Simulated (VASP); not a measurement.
# BaTiO3: structure and properties in VASP, part 3 of 5

Aim: relax BaTiO3 with AM05, compute its properties on that cell and hold them against experiment. The start is a cell from a database of measured crystal structures.

VASP 6.6.1, plane waves and PAW; the level of theory is named at each step.

So far, gap on the k-mesh (eV): step 2 (full relaxation (AM05)) 1.77. The relaxed cell has a = 3.967, c = 4.107 Å (conventional setting).

The database entry behind the starting cell differs from later determinations by our own check (c/a about 0.6 % short), so it need not match the best structure at ambient conditions.

## Step 5: Density of states (AM05)

Level of this step: AM05; plane waves and PAW (Ba_sv, Ti_sv, O) (VASP).

A density of states needs more k-points than a total energy; ISMEAR = -5 takes tetrahedra, and LORBIT projects the states on the PAW spheres. The mesh is finer than in the run before.

INCAR

```
SYSTEM = BaTiO3
PREC = Accurate
ENCUT = 520
EDIFF = 1E-06
NELM = 100
ISMEAR = -5
SIGMA = 0.05
LREAL = .FALSE.
ALGO = Normal
GGA = AM
NBANDS = 35
LASPH = .TRUE.
LORBIT = 11
LWAVE = .FALSE.
LCHARG = .FALSE.
KPAR = 4
NEDOS = 2001
```

POSCAR

```
BaTiO3
1.0
    3.9673506692      0.0000000000      0.0000000000
    0.0000000000      3.9673506692      0.0000000000
    0.0000000000      0.0000000000      4.1069955824
Ba Ti O
1 1 3
Direct
    0.0000000000      0.0000000000      0.9958211917
    0.5000000000      0.5000000000      0.4776847135
    0.5000000000      0.5000000000      0.0338863595
    0.5000000000      0.0000000000      0.5178038677
    0.0000000000      0.5000000000      0.5178038677
```

KPOINTS

```
Automatic mesh
0
Gamma
8 8 8
0 0 0
```

The projector-augmented-wave data sets are Ba_sv, Ti_sv and O (PBE family, release 64).

On the command line:

```sh
$ mpirun -np 4 vasp_std
```

The log of the run:

```text
[... set-up lines as in an earlier step ...]
 entering main loop
       N       E                     dE             d eps       ncg     rms          rms(c)
DAV:   1     0.401175548628E+03    0.40118E+03   -0.19858E+04  5250   0.124E+03
DAV:   2    -0.778494133863E+01   -0.40896E+03   -0.37996E+03  5609   0.354E+02
DAV:   3    -0.487069681504E+02   -0.40922E+02   -0.40218E+02  7346   0.111E+02
DAV:   4    -0.506415055005E+02   -0.19345E+01   -0.19250E+01  7543   0.199E+01
DAV:   5    -0.506856431568E+02   -0.44138E-01   -0.44111E-01  6909   0.265E+00    0.233E+01
DAV:   6    -0.413710405485E+02    0.93146E+01   -0.27690E+01  6663   0.530E+01    0.101E+01
DAV:   7    -0.409631668555E+02    0.40787E+00   -0.61006E+00  6055   0.186E+01    0.729E+00
DAV:   8    -0.407912418637E+02    0.17192E+00   -0.73079E-01  6388   0.762E+00    0.262E+00
DAV:   9    -0.408534226374E+02   -0.62181E-01   -0.20703E-01  7400   0.298E+00    0.219E+00
DAV:  10    -0.408111529404E+02    0.42270E-01   -0.33327E-01  5784   0.524E+00    0.832E-01
DAV:  11    -0.407982318382E+02    0.12921E-01   -0.27268E-02  6250   0.150E+00    0.132E-01
DAV:  12    -0.407980312568E+02    0.20058E-03   -0.14853E-03  6837   0.284E-01    0.409E-02
DAV:  13    -0.407980715073E+02   -0.40250E-04   -0.17115E-04  6544   0.740E-02    0.226E-02
DAV:  14    -0.407980682898E+02    0.32174E-05   -0.41671E-05  8014   0.512E-02    0.110E-02
DAV:  15    -0.407980691853E+02   -0.89545E-06   -0.48879E-06  5712   0.147E-02
   1 F= -.40798069E+02 E0= -.40798069E+02  d E =0.000000E+00
```

Wall time 70 s (4 MPI ranks of Intel Xeon Platinum 8259CL at 2.50GHz (Skylake/Cascade Lake), shared host); peak memory 1.1 GiB; 4.3 min of CPU time.

Parts of OUTCAR (step 5):

```text
   k-points           NKPTS =     75   k-points in BZ     NKDIM =     75   number of bands    NBANDS=     35

   NELECT =      40.0000    total number of electrons

 E-fermi :   3.8516

 k-point     1 :       0.0000    0.0000    0.0000
  band No.  band energies     occupation
    ...
     16       2.2506      2.00000
     17       2.5421      2.00000
     18       3.1454      2.00000
     19       3.3468      2.00000
     20       3.3468      2.00000
     21       5.6059      0.00000
     22       6.1155      0.00000
     23       6.1155      0.00000
     24       7.9752      0.00000
     25       8.1273      0.00000
    ...

  Total       -0.0054794     -0.0054794      0.0296485      0.0000000     -0.0000000      0.0000000
  in kB       -0.1358054     -0.1358054      0.7348318      0.0000000     -0.0000000      0.0000000
  external PRESSURE =       0.1544070 kB  Pullay stress =       0.0000000 kB

 POSITION                                       TOTAL-FORCE (eV/Angst)
 -----------------------------------------------------------------------------------
      0.00000      0.00000      4.08983         0.000000     -0.000000      0.001421
      1.98368      1.98368      1.96185        -0.000000      0.000000      0.003678
      1.98368      1.98368      0.13917        -0.000000      0.000000     -0.000902
      1.98368      0.00000      2.12662        -0.000000     -0.000000     -0.002098
      0.00000      1.98368      2.12662         0.000000     -0.000000     -0.002098
 -----------------------------------------------------------------------------------
    total drift:                                0.000000      0.000000      0.000093

  FREE ENERGIE OF THE ION-ELECTRON SYSTEM (eV)
  ---------------------------------------------------
  free  energy   TOTEN  =       -40.7980691853 eV

  energy  without entropy=      -40.7980691853  energy(sigma->0) =      -40.79806919

[... 7 parts as in an earlier step ...]

[... 9 further parts left out ...]
```

Numbers from this step:

- irreducible k-points: 75
- Fermi energy: 3.852 eV
- pressure: 0.01544 GPa
- gap on the k-mesh: 1.765 eV
- least direct gap on the k-mesh: 2.259 eV

The density of states has structure finer than the step of the table below, so its rows give means over 0.5 eV, whole bins alone (the curve runs from -12.0 to 6.95 eV). Peaks (eV: height): total -10.19: 13.1, -9.86: 11.1, -2.63: 10.9, -1.17: 7.81; O p -2.88: 4.03, -2.63: 5.33, -1.17: 5.09, -0.76: 4.63; Ti d -2.63: 1.23, 3.46: 5.39, 4.68: 1.39; Ba p -10.19: 11.3, -9.86: 9.84; Ba d -2.63: 0.250.

States under -12.0 eV and over 7.0 eV are left out. The density of states by energy, zero at the valence-band top; means over each step; 7 of 8 lines; values in states/eV/cell:

```
energy (eV)   total      O p    Ti d     Ba p     Ba d     Ti p     Ti s
      -11.5       0        0       0        0        0        0        0
      -11.0   0.152  0.00521  9.9e-4    0.121   8.7e-5   6.0e-5   4.0e-7
      -10.5    3.29   0.0792  0.0148     2.73  0.00252   9.8e-4   3.1e-4
      -10.0    8.45    0.110  0.0209     7.36  0.00287  0.00500  0.00177
       -9.5   0.114   4.9e-4  2.2e-4   0.0993   1.6e-5   6.2e-5   5.2e-5
       -9.0       0        0       0        0        0        0        0
       -8.5       0        0       0        0        0        0        0
       -8.0       0        0       0        0        0        0        0
       -7.5       0        0       0        0        0        0        0
       -7.0       0        0       0        0        0        0        0
       -6.5       0        0       0        0        0        0        0
       -6.0       0        0       0        0        0        0        0
       -5.5       0        0       0        0        0        0        0
       -5.0       0        0       0        0        0        0        0
       -4.5   0.713    0.366  0.0753   9.4e-4  0.00578  0.00726   0.0730
       -4.0    3.49     1.74   0.606   0.0223   0.0373   0.0498    0.146
       -3.5    4.04     2.01   0.750   0.0598   0.0497   0.0852   0.0337
       -3.0    5.97     3.08   0.679    0.155    0.145    0.215   0.0370
       -2.5    5.93     3.00   0.630    0.312    0.144    0.109   0.0194
       -2.0    2.98     1.72   0.224   0.0509   0.0549   0.0688   0.0235
       -1.5    2.90     1.82   0.106   0.0423   0.0542   0.0317   0.0105
       -1.0    6.62     4.39   0.180    0.147   0.0965   0.0454   0.0116
       -0.5    3.08     2.17  0.0400   0.0389   0.0356  0.00849   8.2e-4
        0.0   0.284    0.211  4.4e-4   6.3e-4  0.00285   2.0e-4        0
        0.5       0        0       0        0        0        0        0
        1.0       0        0       0        0        0        0        0
        1.5  9.2e-5        0  6.9e-5        0        0        0        0
        2.0   0.280   0.0155   0.215   6.4e-5  0.00448   1.2e-4   3.7e-5
        2.5    1.68    0.153    1.24  0.00123   0.0251  0.00345   8.3e-4
        3.0    2.86    0.332    2.11  0.00334   0.0357  0.00439  0.00150
        3.5    5.58    0.742    4.16  0.00953   0.0685  0.00638  0.00190
        4.0    1.64    0.209    1.25  0.00567   0.0218  0.00174   3.0e-4
        4.5    1.23   0.0917   0.960   2.3e-4  0.00452   0.0191  0.00674
        5.0    1.64    0.154    1.16   6.7e-4   0.0572   0.0270   0.0166
        5.5    1.35    0.159   0.748  0.00138    0.156   0.0243   0.0107
        6.0    1.91    0.265   0.894  0.00320    0.300   0.0344   0.0184
        6.5    2.12    0.332   0.755  0.00487    0.488   0.0308   0.0111
```

The gap on this mesh is 1.76 eV. In the top eV of the valence band the largest shares in the PAW spheres are O p 69 %. The rest lies in smaller channels or between the spheres.

## Step 6: Zone-centre phonons (AM05)

Zone-centre modes test whether the atoms sit at a minimum within this cell. IBRION = 8 takes the force constants from linear response, which needs tightly converged orbitals.

INCAR

```
SYSTEM = BaTiO3
PREC = Accurate
ENCUT = 520
EDIFF = 1E-08
NELM = 100
ISMEAR = 0
SIGMA = 0.05
LREAL = .FALSE.
ALGO = Normal
GGA = AM
NBANDS = 26
LASPH = .TRUE.
LORBIT = 11
LWAVE = .FALSE.
LCHARG = .FALSE.
KPAR = 4
IBRION = 8
LEPSILON = .TRUE.
ISIF = 2
```

POSCAR is that of step 5.

KPOINTS

```
Automatic mesh
0
Gamma
11 11 11
0 0 0
```

On the command line:

```sh
$ mpirun -np 4 vasp_std
```

The log of the run:

```text
[... set-up lines as in an earlier step ...]
 entering main loop
       N       E                     dE             d eps       ncg     rms          rms(c)
DAV:   1     0.446213290199E+03    0.44621E+03   -0.21081E+04  6552   0.167E+03
DAV:   2    -0.337749074745E+01   -0.44959E+03   -0.43434E+03  7792   0.454E+02
DAV:   3    -0.485984954718E+02   -0.45221E+02   -0.44916E+02  9204   0.141E+02
DAV:   4    -0.506265099293E+02   -0.20280E+01   -0.20250E+01  9740   0.265E+01
[...]
DAV:  18    -0.407980854439E+02   -0.10942E-07   -0.58129E-08  8876   0.165E-03    0.420E-04
DAV:  19    -0.407980854250E+02    0.18865E-07   -0.58287E-09  4258   0.762E-04    0.127E-04
DAV:  20    -0.407980854250E+02   -0.58208E-10   -0.20024E-09  4008   0.318E-04
   1 F= -.40798085E+02 E0= -.40798085E+02  d E =-.338133E-21
 Linear response reoptimize wavefunctions to high precision
DAV:   1    -0.407980854222E+02    0.28094E-08   -0.52992E-10  4248   0.200E-04
DAV:   2    -0.407980854223E+02   -0.44565E-10   -0.13891E-10  3960   0.797E-05
 Linear response G [H, r] |phi>, progress :
  Direction:   1
       N       E                     dE             d eps       ncg     rms
RMM:   1    -0.133467243164E+03   -0.13347E+03   -0.17847E+03  9825   0.672E+02
RMM:   2    -0.142223699558E+03   -0.87565E+01   -0.10152E+02 12216   0.565E+01
RMM:   3    -0.145722766101E+03   -0.34991E+01   -0.29607E+01 16166   0.182E+01
RMM:   4    -0.146338385837E+03   -0.61562E+00   -0.74034E+00 17109   0.837E+00
[...]
RMM:  28    -0.146768279849E+03   -0.44184E-05   -0.14093E-03 15000   0.224E-02
RMM:  29    -0.146768283712E+03   -0.38632E-05   -0.13776E-03 14961   0.218E-02
RMM:  30    -0.146768281647E+03    0.20659E-05   -0.89788E-04 14946   0.212E-02
 Linear response G [H, r] |phi>, progress :
  Direction:   2
       N       E                     dE             d eps       ncg     rms
RMM:   1    -0.133607408283E+03   -0.13361E+03   -0.11609E+03  9735   0.696E+02
RMM:   2    -0.154658779198E+03   -0.21051E+02   -0.11720E+02 12021   0.593E+01
RMM:   3    -0.159540182429E+03   -0.48814E+01   -0.39936E+01 15724   0.197E+01
RMM:   4    -0.160412251771E+03   -0.87207E+00   -0.10075E+01 16479   0.880E+00
[...]
RMM:  25    -0.160841407811E+03   -0.18006E-05   -0.19681E-03 14556   0.224E-02
RMM:  26    -0.160841413858E+03   -0.60464E-05   -0.11307E-03 14572   0.217E-02
RMM:  27    -0.160841411957E+03    0.19009E-05   -0.47183E-04 14552   0.212E-02
 Linear response G [H, r] |phi>, progress :
  Direction:   3
       N       E                     dE             d eps       ncg     rms
 LRF_COMMUTATOR internal error: the vector H(1)-e(1) S(1) |phi(0)> is not orthog
 onal to |phi(0)> (-1.014563433465662E-004,-4.014150123410332E-015)
 LRF_COMMUTATOR internal error: the vector H(1)-e(1) S(1) |phi(0)> is not orthog
[...]
RMM:   4    -0.204696968813E+00   -0.86243E-04   -0.92985E-04 13984   0.999E-02    0.374E-02
[...]
RMM:  19    -0.204965819271E+00   -0.64902E-07   -0.40540E-07 15990   0.539E-04    0.556E-05
RMM:  20    -0.204965912682E+00   -0.93412E-07   -0.24778E-07 15392   0.504E-04    0.458E-05
RMM:  21    -0.204965943266E+00   -0.30583E-07   -0.31919E-07 16196   0.470E-04    0.465E-05
 first order change of Fermi-energy   0.73611E+00
 force on displaced ion       1 direction 3 :  -0.000  -0.000  -5.623
 Born effective charge ion    1 direction 3 :   0.000   0.000   2.872
 Linear response progress:
  Degree of freedom:   3/  9
       N       E                     dE             d eps       ncg     rms          rms(c)
RMM:   1    -0.794287215646E+00   -0.79429E+00    0.61383E+00 19380   0.928E+01
RMM:   2    -0.763030683559E+00    0.31257E-01   -0.13978E-01 32185   0.264E+00    0.271E-01
RMM:   3    -0.762191464247E+00    0.83922E-03   -0.35013E-02 40117   0.701E-01    0.128E-01
RMM:   4    -0.762367188357E+00   -0.17572E-03   -0.11966E-02 45026   0.313E-01    0.327E-02
[...]
RMM:  27    -0.763674833419E+00   -0.23352E-07   -0.60588E-07 46383   0.693E-04    0.434E-05
RMM:  28    -0.763674820095E+00    0.13323E-07   -0.68079E-07 45416   0.666E-04    0.413E-05
RMM:  29    -0.763674795620E+00    0.24476E-07   -0.41380E-07 46527   0.642E-04    0.376E-05
 first order change of Fermi-energy   0.40151E-05
 force on displaced ion       2 direction 1 :  -1.094   0.000   0.001
 Born effective charge ion    2 direction 1 :   6.999   0.000  -0.000
 Linear response progress:
  Degree of freedom:   4/  9
       N       E                     dE             d eps       ncg     rms          rms(c)
RMM:   1    -0.760389141169E+00   -0.76039E+00    0.10165E+01  6782   0.945E+01
RMM:   2    -0.725516550240E+00    0.34873E-01   -0.13855E-01 10878   0.266E+00    0.379E-01
RMM:   3    -0.724250969623E+00    0.12656E-02   -0.38579E-02 12825   0.755E-01    0.262E-01
RMM:   4    -0.725259975572E+00   -0.10090E-02   -0.11429E-02 13822   0.388E-01    0.134E-01
[...]
RMM:  25    -0.725716354752E+00    0.46727E-07   -0.73709E-07 16115   0.492E-04    0.113E-05
RMM:  26    -0.725716325790E+00    0.28962E-07   -0.78429E-07 16353   0.475E-04    0.108E-05
RMM:  27    -0.725716329509E+00   -0.37190E-08   -0.68404E-07 16183   0.460E-04    0.127E-05
 first order change of Fermi-energy  -0.59608E-01
 force on displaced ion       2 direction 3 :   0.000  -0.000 -14.578
 Born effective charge ion    2 direction 3 :   0.000   0.000   5.307
 Linear response progress:
  Degree of freedom:   5/  9
       N       E                     dE             d eps       ncg     rms          rms(c)
RMM:   1    -0.373685135483E+00   -0.37369E+00    0.19154E-01 40062   0.275E+00
RMM:   2    -0.364385237914E+00    0.92999E-02   -0.17121E-02 34685   0.576E-01    0.110E-01
RMM:   3    -0.365917461527E+00   -0.15322E-02   -0.31620E-03 39531   0.204E-01    0.566E-02
RMM:   4    -0.367370061803E+00   -0.14526E-02   -0.99089E-04 39354   0.123E-01    0.173E-02
RMM:   5    -0.367549550648E+00   -0.17949E-03   -0.35961E-04 45688   0.533E-02    0.582E-03
RMM:   6    -0.367556672715E+00   -0.71221E-05   -0.13507E-04 46885   0.282E-02    0.212E-03
RMM:   7    -0.367540841932E+00    0.15831E-04   -0.85827E-05 46494   0.177E-02    0.130E-03
RMM:   8    -0.367544430891E+00   -0.35890E-05   -0.40610E-05 46594   0.111E-02    0.658E-04
RMM:   9    -0.367549296646E+00   -0.48658E-05   -0.45817E-05 46597   0.764E-03    0.359E-04
```

The job ended after 76 min (4 MPI ranks).

The run was cut off at its time limit.

More ranks or a longer limit would be the way on.

[end of part 3 of 5]

[Lines on the potential files, build, host, timing and source positions are cut from VASP's logs without a mark.]

[Logs are printed without paths, hosts, clocks, repeated set-up lines and the standing remarks that a program may print on its own settings, such as how far it seeks lower states.]

[Hosts, paths, dates, database ids (printed as entryN), source tags and the programs' standing remarks are cut or masked in the printed files.]

[A measured line is paired with the nearest computed mode of its activity, which favours agreement.]

[In band tables of VASP the shares of atoms and orbitals are scaled to a sum of 1 inside the atoms' spheres.]
